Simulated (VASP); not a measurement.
Level of theory: RPBE GGA, VASP's PBE PAW potentials (set 64) (plane waves; VASP).

Input for VASP

POSCAR:
```
PbO
1
    4.1194359617     0.0000000000     0.0000000000
    0.0000000000     4.1194359617     0.0000000000
    0.0000000000     0.0000000000     6.2269551504
Pb O
2 2
Direct
  0.5000000000   0.0000000000   0.8093630318
  0.0000000000   0.5000000000   0.1906369682
  0.5000000000   0.5000000000   0.0000000000
  0.0000000000   0.0000000000   0.0000000000
```

INCAR:
```
ENCUT  =  520
ISMEAR  =  0   ! Gaussian
SIGMA  =  0.05   ! width (eV)
ALGO  =  Normal   ! blocked Davidson
SYSTEM  =  PbO
PREC  =  Accurate
LREAL  =  F   ! projection in real space or not
EDIFF  =  1E-6   ! SCF stop (eV)
LWAVE  =  F
GGA  =  RP   ! RPBE
ISIF  =  3   ! ions, shape and volume
NSW  =  60   ! most ionic steps
LMAXMIX  =  4   ! l cut-off of mixed one-centre charges
LCHARG  =  F
NELM  =  100
LASPH  =  T   ! aspherical one-centre terms
EDIFFG  =  -0.02   ! ionic stop
IBRION  =  2
```

### KPOINTS
```
Automatic mesh
0
Gamma
5 5 4
0 0 0
```

POTCAR, in this order: Pb_d O (PBE.64 set). Program: vasp_std.

Energy and stress use the plane-wave basis of the starting cell. Without a dispersion term in the relaxation, distances and binding between the weakly bound layers, chains or molecules are unreliable, and so is what depends on them. Unless said otherwise, spin-orbit coupling is left out, though it shifts the bands of the heavy elements here.

**Question.** Estimate the energy per atom (σ→0), volume per atom, band gap (on the k-mesh).

**Answer.** 
```yaml
energy per atom (σ→0): -5.046 eV/atom
band gap (on the k-mesh): 1.81 eV
volume_per_atom: 27.95 Å^3/atom
```

File OSZICAR:
```
...
DAV:   3    -0.201859075034E+02    0.45764E-02   -0.21890E-02  1208   0.248E+00    0.167E-01
DAV:   4    -0.201851808788E+02    0.72662E-03   -0.55390E-03  1232   0.104E+00    0.507E-02
DAV:   5    -0.201851872371E+02   -0.63583E-05   -0.65783E-04  1248   0.285E-01    0.255E-02
DAV:   6    -0.201851758710E+02    0.11366E-04   -0.11376E-04  1352   0.148E-01    0.570E-03
DAV:   7    -0.201851787106E+02   -0.28395E-05   -0.15701E-05   920   0.327E-02    0.270E-03
DAV:   8    -0.201851801751E+02   -0.14646E-05   -0.21226E-06   712   0.172E-02    0.902E-04
DAV:   9    -0.201851805137E+02   -0.33857E-06   -0.85986E-07   632   0.844E-03
  14 F= -.20185181E+02 E0= -.20185181E+02  d E =-.395594E-03
```

The compound is PbO in the litharge structure. This run relaxes it. Symmetry was kept, so distortions that lower it aren't found. The start is the result of an earlier pass.
